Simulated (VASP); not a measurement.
# HfIr3 (Pm-3m) in VASP: a series of runs

HfIr3 is run at these levels: PBEsol; tasks: single point.

All numbers are computed with VASP 6.6.1; they aren't measurements. Logs are shortened: lines on timing, memory, paths and dates and some standing lists are left out, and cuts for length are marked.

**1. The cell of the first run**

It takes space group Pm-3m (No. 221, cubic). The conventional cell has a = 3.871 Å, b = 3.871 Å, c = 3.871 Å, α = 90.00°, β = 90.00°, γ = 90.00°. Within 3.6 Å of Hf (site symmetry m-3m) lie 12 Ir at 2.74 Å. Within 3.6 Å of Ir (site symmetry 4/mmm) lie 4 Hf at 2.74 Å and 8 Ir at 2.74 Å.

**2. Single point, PBEsol (14.50 Å³/atom)**

INCAR

```
SYSTEM = HfIr3
PREC = Accurate
ENCUT = 520
EDIFF = 1E-6
ISMEAR = 0
SIGMA = 0.05
LREAL = .False.
LASPH = .True.
NELM = 60
ALGO = Normal
ISIF = 2
LWAVE = .False.
LCHARG = .False.
GGA = PS
NBANDS = 26
```

KPOINTS

```
regular mesh
0
Gamma
  8 8 8
  0 0 0
```

POSCAR

```
HfIr3
1.0
    3.8708859787      0.0000000000      0.0000000000
    0.0000000000      3.8708859787      0.0000000000
    0.0000000000      0.0000000000      3.8708859787
Hf Ir
1 3
Direct
    0.0000000000      0.0000000000      0.0000000000
    0.0000000000      0.5000000000      0.5000000000
    0.5000000000      0.5000000000      0.0000000000
    0.5000000000      0.0000000000      0.5000000000
```

Potentials or basis: VASP PAW PBE potentials, release 64 (Hf_pv, Ir).

Run with:

```sh
cat potpaw_PBE.64/Hf_pv/POTCAR potpaw_PBE.64/Ir/POTCAR > POTCAR
mpirun -np 1 vasp_std > vasp.out
```

OUTCAR:

```text
SYSTEM = HfIr3
   PREC = Accurate
   ENCUT = 520
   EDIFF = 1E-6
   ISMEAR = 0
   LREAL = .False.
   LASPH = .True.
   NELM = 60
   ISIF = 2
   GGA = PS

 ion  position               nearest neighbor table
   1  0.000  0.000  0.000-   2 2.74   3 2.74   4 2.74   2 2.74   4 2.74   2 2.74   3 2.74   2 2.74
                             3 2.74   4 2.74   4 2.74   3 2.74
   2  0.000  0.500  0.500-   1 2.74   3 2.74   4 2.74   1 2.74   3 2.74   1 2.74   4 2.74   1 2.74
                             3 2.74   4 2.74   3 2.74   4 2.74
   3  0.500  0.500  0.000-   1 2.74   2 2.74   4 2.74   2 2.74   4 2.74   1 2.74   4 2.74   4 2.74
                             1 2.74   2 2.74   2 2.74   1 2.74
   4  0.500  0.000  0.500-   1 2.74   2 2.74   3 2.74   1 2.74   3 2.74   2 2.74   3 2.74   3 2.74
                             1 2.74   2 2.74   1 2.74   2 2.74

  LATTYP: Found a simple cubic cell.
 ALAT       =     3.8708859787

  Lattice vectors:

 A1 = (   3.8708859787,   0.0000000000,   0.0000000000)
 A2 = (   0.0000000000,   3.8708859787,   0.0000000000)
 A3 = (   0.0000000000,   0.0000000000,   3.8708859787)

Analysis of symmetry for initial positions (statically):
=====================================================================
 Subroutine PRICEL returns:
 Original cell was already a primitive cell.

 Routine SETGRP: Setting up the symmetry group for a
 simple cubic supercell.

 Subroutine GETGRP returns: Found 48 space group operations
 (whereof 48 operations were pure point group operations)
 out of a pool of 48 trial point group operations.

The static configuration has the point symmetry O_h .

Analysis of symmetry for dynamics (positions and initial velocities):
=====================================================================
 Subroutine PRICEL returns:
 Original cell was already a primitive cell.

 Routine SETGRP: Setting up the symmetry group for a
 simple cubic supercell.

 Subroutine GETGRP returns: Found 48 space group operations
 (whereof 48 operations were pure point group operations)
 out of a pool of 48 trial point group operations.

The dynamic configuration has the point symmetry O_h .

 Subroutine INISYM returns: Found 48 space group operations
 (whereof 48 operations are pure point group operations),
 and found     1 'primitive' translations

----------------------------------------------------------------------------------------

                                     Primitive cell

[... 94 lines left out ...]
   EDIFF  = 0.1E-05   stopping-criterion for ELM
   LREAL  =      F    real-space projection
   EDIFFG = 0.1E-04   stopping-criterion for IOM
   NSW    =      0    number of steps for IOM
   IBRION =     -1    ionic relax: 0-MD 1-quasi-New 2-CG
   NFREE  =      0    steps in history (QN), initial steepest desc. (CG)
   ISIF   =      2    stress and relaxation
   ISYM   =      2    0-nonsym 1-usesym 2-fastsym
   POTIM  = 0.5000    time-step for ionic-motion
   TEBEG  =    0.0;   TEEND  =   0.0 temperature during run
   PSTRESS=    0.0 pullay stress
   NELECT =      37.0000    total number of electrons
   NUPDOWN=      -1.0000    fix difference up-down
   EMIN   =  10.00;   EMAX   =-10.00  energy-range for DOS
   EFERMI =   0.00;   METHOD = LEGACY
   ISMEAR =     0;   SIGMA  =   0.05  broadening in eV -4-tet -1-fermi 0-gaus
   EFERMI_NEDOS =   21; number of points for ismear=-14 and -15
   IALGO  =     38    algorithm
   IMIX   =      4    mixing-type and parameters
     AMIX     =   0.40;   BMIX     =  1.00
     AMIX_MAG =   1.60;   BMIX_MAG =  1.00
  volume/ion in A,a.u.               =      14.50        97.85
  Fermi-wavevector in a.u.,A,eV,Ry     =   1.409283  2.663160 27.022258  1.986080
  Thomas-Fermi vector in A             =   2.531355
   LORBIT       =      0    0 simple, 1 ext, 2 COOP (PROOUT), +10 PAW based schemes
   GGA     = PS    functional components
   LHFCALC =     F    Hartree Fock is set to
   AEXX    =    0.0000 exact exchange contribution
   IVDW    =     0    specifies the selected vdW correction
   LEPSILON=     F    determine dielectric tensor
   LRPA    =     F    only Hartree local field effects (RPA)
 non-spin polarized calculation
 Gauss-broadening in eV      SIGMA  =   0.05
  energy-cutoff  :      520.00
  volume of cell :       58.00
 maximum number of plane-waves:      1596
 NGX is ok and might be reduce to    30
   NGX = 15   NGY = 15   NGZ = 15

 number of electron      36.9999997 magnetization

 Free energy of the ion-electron system (eV)
  ---------------------------------------------------
  ext. energy  EPLUGINS =         0.00000000
  ---------------------------------------------------
  free energy    TOTEN  =       -43.12307768 eV

  energy without entropy =      -43.11854473  energy(sigma->0) =      -43.12081121

 E-fermi :   8.8949     XC(G=0): -13.8441

 val. band max:        8.8653666278   @ k =   0.3750   0.2500   0.0000
 cond. band min:       8.8994562250   @ k =   0.5000   0.1250   0.0000
 fundamental gap:      0.0340895972
 Fermi energy:         8.8948626784

 k-point     1 :       0.0000    0.0000    0.0000
  band No.  band energies     occupation
      1     -20.8278      2.00000
      2     -20.8278      2.00000
      3     -20.8278      2.00000
      4      -1.0334      2.00000
      5       2.0888      2.00000
      6       2.1205      2.00000
[... 685 lines left out ...]
     25      13.2823      0.00000
     26      16.1839      0.00000

 [... further k-points ...]

------------------------ aborting loop because EDIFF is reached ----------------------------------------

  FORCE on cell =-STRESS in cart. coord.  units (eV):
  Direction    XX          YY          ZZ          XY          YZ          ZX
  --------------------------------------------------------------------------------------
  -------------------------------------------------------------------------------------
  Total        4.7940396      4.7940396      4.7940396      0.0000000     -0.0000000     -0.0000000
  in kB      132.4283777    132.4283777    132.4283777      0.0000000     -0.0000000     -0.0000000
  external PRESSURE =     132.4283777 kB  Pullay stress =       0.0000000 kB

 VOLUME and BASIS-vectors are now :
 -----------------------------------------------------------------------------
  energy-cutoff  :      520.00
  volume of cell :       58.00
      direct lattice vectors                 reciprocal lattice vectors
     3.870885979  0.000000000  0.000000000     0.258338790  0.000000000  0.000000000
     0.000000000  3.870885979  0.000000000     0.000000000  0.258338790  0.000000000
     0.000000000  0.000000000  3.870885979     0.000000000  0.000000000  0.258338790

 POSITION                                       TOTAL-FORCE (eV/Angst)
 -----------------------------------------------------------------------------------
      0.00000      0.00000      0.00000         0.000000      0.000000      0.000000
      0.00000      1.93544      1.93544         0.000000      0.000000      0.000000
      1.93544      1.93544      0.00000         0.000000      0.000000      0.000000
      1.93544      0.00000      1.93544         0.000000      0.000000      0.000000
 -----------------------------------------------------------------------------------
    total drift:                                0.000000      0.000000     -0.000000

  FREE ENERGIE OF THE ION-ELECTRON SYSTEM (eV)
  ---------------------------------------------------
  free  energy   TOTEN  =       -43.1230776780 eV

  energy  without entropy=      -43.1185447327  energy(sigma->0) =      -43.12081121
```

OSZICAR:

```text
N       E                     dE             d eps       ncg     rms          rms(c)
DAV:   1     0.332734065368E+03    0.33273E+03   -0.17186E+04  1820   0.140E+03
DAV:   2    -0.248217469193E+02   -0.35756E+03   -0.34083E+03  1824   0.434E+02
DAV:   3    -0.449451571877E+02   -0.20123E+02   -0.19154E+02  2284   0.978E+01
DAV:   4    -0.455664915691E+02   -0.62133E+00   -0.61601E+00  2218   0.172E+01
DAV:   5    -0.455819177491E+02   -0.15426E-01   -0.15410E-01  2162   0.246E+00    0.818E+01
DAV:   6    -0.435865100108E+02    0.19954E+01   -0.58118E+00  2424   0.208E+01    0.367E+01
DAV:   7    -0.431988226493E+02    0.38769E+00   -0.12003E+00  2320   0.641E+00    0.161E+01
DAV:   8    -0.431307144315E+02    0.68108E-01   -0.39491E-01  2294   0.557E+00    0.307E+00
DAV:   9    -0.431238205332E+02    0.68939E-02   -0.32320E-02  2114   0.169E+00    0.173E+00
DAV:  10    -0.431231059074E+02    0.71463E-03   -0.24352E-03  2234   0.265E-01    0.316E-01
DAV:  11    -0.431230804893E+02    0.25418E-04   -0.13529E-04  2290   0.852E-02    0.749E-02
DAV:  12    -0.431230788497E+02    0.16396E-05   -0.24405E-05  2368   0.366E-02    0.295E-02
DAV:  13    -0.431230775832E+02    0.12665E-05   -0.15111E-06  1158   0.112E-02    0.128E-02
DAV:  14    -0.431230776780E+02   -0.94777E-07   -0.28206E-07  1078   0.388E-03
   1 F= -.43123078E+02 E0= -.43120811E+02  d E =-.453295E-02
```

stdout:

```text
POSCAR found type information on POSCAR HfIr
 POSCAR found :  2 types and       4 ions
 scaLAPACK will be used
 -----------------------------------------------------------------------------
|                                                                             |
|                                                                             |
|     You enforced a specific xc type in the INCAR file but a different       |
|     I HOPE YOU KNOW WHAT YOU ARE DOING!                                     |
|                                                                             |
 -----------------------------------------------------------------------------

 LDA part: xc-table for (Slater+PW92), standard interpolation
 POSCAR, INCAR and KPOINTS ok, starting setup
 FFT: planning ... GRIDC
 FFT: planning ... GRID_SOFT
 FFT: planning ... GRID
 WAVECAR not read
 entering main loop
```

Run time: 31 s. Hardware: 1 thread of Intel Xeon Platinum 8559C (Emerald Rapids), shared host; peak memory 0.19 GiB.

Results:

```
Free energy            : -43.1231 eV
Pressure               : 13.2 GPa
Band gap on the k mesh : zero (an odd number of electrons rules out a gap without spin polarisation)
```

Levels at points of the mesh, in eV from the Fermi level:
```csv
k point,band 17,band 18,band 19,band 20,band 21,band 22
"(0.00, 0.00, 0.00)",2.07,2.07,2.07,3.04,3.04,3.04
"(0.50, 0.00, 0.00)",-1.14,-1.14,0.40,2.05,2.05,2.07
"(0.50, 0.50, 0.00)",-1.71,-1.71,-0.76,-0.72,3.01,3.01
"(0.50, 0.50, 0.50)",0.91,0.91,0.91,1.49,1.49,1.49
```

Caveat: the cell stands under pressure; the PAW data sets were made with another functional, which shifts forces and pressure a little; spin-orbit coupling is left out, which moves the levels of the heavy elements.

**3. Single point, PBEsol (14.93 Å³/atom)**

This run uses another cell than the first one, of 14.93 Å³/atom.

INCAR

```
SYSTEM = HfIr3
PREC     = Accurate       ! precision mode
ENCUT    = 520            ! plane-wave cutoff, eV
EDIFF    = 1E-6           ! SCF threshold, eV
ISMEAR   = 0              ! smearing method
SIGMA    = 0.05           ! smearing width, eV
LREAL    = .False.        ! projectors in reciprocal space
LASPH    = .True.         ! aspherical terms in the spheres
NELM     = 80             ! most SCF steps
ALGO     = Normal         ! electronic algorithm
ISIF     = 2              ! what is computed and relaxed
LWAVE    = .False.        ! write WAVECAR
LCHARG   = .True.         ! write CHGCAR
GGA      = PS             ! functional
LELF     = .True.         ! ELF
LVHAR    = .True.       
NBANDS   = 26             ! bands
```

KPOINTS

```
Automatic mesh
0
Gamma
  8 8 8
  0 0 0
```

POSCAR

```
HfIr3
1.0
    3.9086801100      0.0000000000      0.0000000000
    0.0000000000      3.9086801100      0.0000000000
    0.0000000000      0.0000000000      3.9086801100
Hf Ir
1 3
Direct
    0.0000000000      0.0000000000      0.0000000000
    0.0000000000      0.5000000000      0.5000000000
    0.5000000000      0.5000000000      0.0000000000
    0.5000000000      0.0000000000      0.5000000000
```

Potentials or basis: VASP PAW PBE potentials, release 64 (Hf_pv, Ir).

Run with:

```sh
cat potpaw_PBE.64/Hf_pv/POTCAR potpaw_PBE.64/Ir/POTCAR > POTCAR
mpirun -np 1 vasp_std > vasp.out
```

Wall time 28 s (1 thread of Intel Xeon Platinum 8559C (Emerald Rapids), shared host); peak memory 0.19 GiB.

It converged, with:

```
Free energy            : -43.2096 eV
Pressure               : 3.1 GPa
Band gap on the k mesh : zero (an odd number of electrons rules out a gap without spin polarisation)
```

Levels at points of the mesh, in eV from the Fermi level:
```
           k point  band 16  band 17  band 18  band 19  band 20  band 21  band 22  band 23
(0.00, 0.00, 0.00)     1.37     1.96     1.96     1.96     2.95     2.95     2.95     4.90
(0.50, 0.00, 0.00)    -1.21    -1.09    -1.09     0.38     1.97     2.03     2.03     3.20
(0.50, 0.50, 0.00)    -1.70    -1.63    -1.63    -0.73    -0.68     2.96     2.96     3.41
(0.50, 0.50, 0.50)    -0.19     0.85     0.85     0.85     1.42     1.42     1.42     4.03
```

Caveat: the cell stands under pressure; the PAW data sets were made with another functional, which shifts forces and pressure a little; spin-orbit coupling is left out, which moves the levels of the heavy elements.

**4. Single point, PBEsol (14.80 Å³/atom)**

This run uses another cell than the first one, of 14.80 Å³/atom.

INCAR

```
PREC = Accurate ; ENCUT = 520
EDIFF = 1E-7 ; ISMEAR = 0
SIGMA = 0.05 ; LREAL = F
LASPH = T ; NELM = 100
ALGO = Normal ; ISIF = 2
LWAVE = F ; LCHARG = T
GGA = PS ; LELF = T
LVHAR = T ; NBANDS = 26
```

KPOINTS

```
Automatic mesh
0
Gamma
  8 8 8
```

POSCAR

```
HfIr3
1.0
    3.8975825876      0.0000000000      0.0000000000
    0.0000000000      3.8975825876      0.0000000000
    0.0000000000      0.0000000000      3.8975825876
Hf Ir
1 3
Direct
    0.0000000000      0.0000000000      0.0000000000
    0.0000000000      0.5000000000      0.5000000000
    0.5000000000      0.5000000000      0.0000000000
    0.5000000000      0.0000000000      0.5000000000
```

Run with:

```sh
cat potpaw_PBE.64/Hf_pv/POTCAR potpaw_PBE.64/Ir/POTCAR > POTCAR
mpirun -np 1 vasp_std > vasp.out
```

Run time: 38 s. Hardware: 1 thread of Intel Xeon Platinum 8559C (Emerald Rapids), shared host; peak memory 0.2 GiB.

It converged, with:

```yaml
Free_energy: -43.1952 eV
Pressure: 5.9 GPa
Band_gap_on_the_k_mesh: zero (an odd number of electrons rules out a gap without spin polarisation)
```

Levels at points of the mesh, in eV from the Fermi level:
| k point | band 15 | band 16 | band 17 | band 18 | band 19 | band 20 | band 21 | band 22 | band 23 | band 24 |
| --- | --- | --- | --- | --- | --- | --- | --- | --- | --- | --- |
| (0.00, 0.00, 0.00) | 0.02 | 1.39 | 1.99 | 1.99 | 1.99 | 2.98 | 2.98 | 2.98 | 4.95 | 4.95 |
| (0.50, 0.00, 0.00) | -1.76 | -1.23 | -1.11 | -1.11 | 0.39 | 2.00 | 2.04 | 2.04 | 3.21 | 3.81 |
| (0.50, 0.50, 0.00) | -1.78 | -1.73 | -1.65 | -1.65 | -0.74 | -0.69 | 2.98 | 2.98 | 3.45 | 3.45 |
| (0.50, 0.50, 0.50) | -1.73 | -0.21 | 0.87 | 0.87 | 0.87 | 1.44 | 1.44 | 1.44 | 4.08 | 4.08 |

Caveat: the cell stands under pressure; the PAW data sets were made with another functional, which shifts forces and pressure a little; spin-orbit coupling is left out, which moves the levels of the heavy elements.

(Part 1 of 2 ends here.)

The gap in the log of VASP goes by the Fermi energy; the results here count the filled bands.